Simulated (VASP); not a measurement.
Computed with HSE06 screened hybrid, VASP's PBE PAW potentials (set 64) (plane waves; VASP 6.6.1).

A VASP calculation is set up with these files.

File POSCAR:
```
Ga35N36
1.0
  4.8683178927  -8.4321738171   0.0000000000
  4.8683178927   8.4321738171   0.0000000000
  0.0000000000   0.0000000000  10.5562839806
Ga N
35 36
Cart
  1.6221243743  -0.9350681750   2.6359583555
  1.6164348851   0.9350104332  10.5521717876
  1.6161990608  -0.9398324021   7.9225829164
  1.6243967288   0.9192453071   5.2959477960
  3.2463687521   1.8735030219   2.6294193193
  3.2431247718   3.7522663373  10.5518100702
  3.2175759432   1.8875905004   7.9121912155
  3.2608805909   3.7539253464   5.2956746838
  4.8658868475   4.6839403743   2.6357324088
  4.8677347359   6.5583760039   0.0048458168
  4.8655057186   4.6875962124   7.9229311450
  4.8655039519   6.5591184872   5.2737507197
  3.2410831916  -3.7451847558   2.6408272336
  3.2402120986  -1.8770527116  10.5522902681
  3.2447896810  -3.7493876117   7.9184091328
  3.2289111690  -1.8596298589   5.2963060340
  4.8659820056  -0.9317323455   2.6292552250
  4.8666556542   0.9372390154  10.5366205107
  4.8657138777  -0.9662116771   7.9125772926
  6.4866093858   1.8736407623   2.6283750019
  6.4903406365   3.7523424326  10.5515437172
  6.5143855565   1.8881929143   7.9126956137
  6.4687205467   3.7529617067   5.2954010491
  4.8666063518  -6.5593704751   2.6412984059
  4.8679448588  -4.6847073412   0.0059956663
  4.8654184048  -6.5561851599   7.9185622738
  4.8654011788  -4.6834232350   5.2728066797
  6.4911198443  -3.7441632721   2.6411259152
  6.4936937362  -1.8765432388  10.5516424997
  6.4853578464  -3.7499693516   7.9177297293
  6.5016045707  -1.8587854703   5.2957227888
  8.1102127083  -0.9343908632   2.6365220896
  8.1168008987   0.9349051718  10.5521336245
  8.1147250796  -0.9396329660   7.9230950598
  8.1062949465   0.9196645767   5.2959055645
  1.6167330111  -0.9379482211   4.6250514638
  1.6177566962   0.9349883771   1.9771474072
  1.6184745920  -0.9386628975   9.9037548467
  1.6128542426   0.9315779558   7.2720448118
  3.0845527452   1.9658591022   4.5684170730
  3.2441896754   3.7529692147   1.9769312240
  3.2347229231   1.8786774076   9.9112384709
  3.2428139828   3.7552500342   7.2716865821
  4.8651542066   4.6890712374   4.6245598397
  4.8661548888   6.5594184803   1.9899386138
  4.8666186336   4.6874574425   9.9038803578
  4.8653115871   6.5572978948   7.2612924765
  3.2391568420  -3.7452732615   4.6284548530
  3.2392625974  -1.8737016527   1.9771894561
  3.2466769735  -3.7495136078   9.9029112751
  3.2353023435  -1.8779264129   7.2722582324
  4.8650144868  -1.1171212050   4.5684604172
  4.8663077146   0.9384859416   1.9779366520
  4.8663982882  -0.9466415764   9.9118800555
  4.8660586797   0.9364635320   7.5134691630
  6.6461852201   1.9657516864   4.5675054102
  6.4875373271   3.7530719818   1.9767936894
  6.4982259264   1.8785859354   9.9115805695
  6.4877385040   3.7552465003   7.2717027143
  4.8657013972  -6.5605143644   4.6284458147
  4.8664682547  -4.6830802901   1.9932990231
  4.8666317201  -6.5554470310   9.9029283710
  4.8650667531  -4.6851747856   7.2601306445
  6.4910512113  -3.7443515229   4.6285167888
  6.4932422469  -1.8729532534   1.9769650580
  6.4868967008  -3.7487341958   9.9025027036
  6.4955314259  -1.8779563362   7.2718928752
  8.1142750455  -0.9373114705   4.6252320860
  8.1152672773   0.9350702569   1.9768991466
  8.1154923363  -0.9387990156   9.9036776824
  8.1183134544   0.9318531827   7.2717533865
```

**KPOINTS**
```
kpoints
0
G
 1 1 1
0 0 0
```

INCAR:
```
MAGMOM=71*0.0282
ISYM=0
ISMEAR=0   ! Gaussian
HFSCREEN=0.2
ISPIN=2
NELMIN=4
ENCUT=400
LMAXMIX=4   ! l cut-off of mixed one-centre charges
LORBIT=10
LCHARG=.FALSE.
NELECT=284.0
NELM=50   ! most electronic steps
ALGO=Normal   ! blocked Davidson
NUPDOWN=2
LWAVE=.FALSE.
SIGMA=0.05
LASPH=.TRUE.   ! aspherical one-centre terms
PRECFOCK=Fast
PREC=Normal
EDIFF=1E-5
ISIF=0
LREAL=Auto   ! projection in real space or not
AEXX=0.25
LHFCALC=.TRUE.
SYSTEM=Ga35N36
GGA=PE
```

POTCAR, in this order: Ga N (PBE.64 set). Program: vasp_gam. Read from the step before: WAVECAR.

The cell is charged, with a uniform compensating background. NUPDOWN holds its moment at 2 μB, so this need not be the lowest spin state. The supercell is sampled at Γ alone, which is coarse: total energies, pressure and levels can be off, energies of defects by several tenths of an eV.

**Question.** What does the run give for the energy per atom (σ→0)?

**Answer.** 
```json
{
  "energy per atom (σ→0)": "-7.312 eV/atom"
}
```

OSZICAR:
```
...
DAV:   5    -0.519191332346E+03    0.58153E-02   -0.17625E-02   824   0.308E-01    0.124E+00
DAV:   6    -0.519188788305E+03    0.25440E-02   -0.41051E-03   856   0.166E-01    0.690E-01
DAV:   7    -0.519187797783E+03    0.99052E-03   -0.10427E-03   912   0.931E-02    0.385E-01
DAV:   8    -0.519187486883E+03    0.31090E-03   -0.38766E-04   832   0.484E-02    0.215E-01
DAV:   9    -0.519187382611E+03    0.10427E-03   -0.92118E-05   813   0.238E-02    0.120E-01
DAV:  10    -0.519187354045E+03    0.28565E-04   -0.62777E-05   744   0.184E-02    0.658E-02
DAV:  11    -0.519187351372E+03    0.26734E-05   -0.32040E-05   485   0.108E-02
   1 F= -.51918735E+03 E0= -.51918735E+03  d E =-.194929E-06  mag=     2.0000
```

The cell is a supercell with a defect, built from GaN (wurtzite): vac_Ga, charge +1. The cell's shape comes from a PBE relaxation.
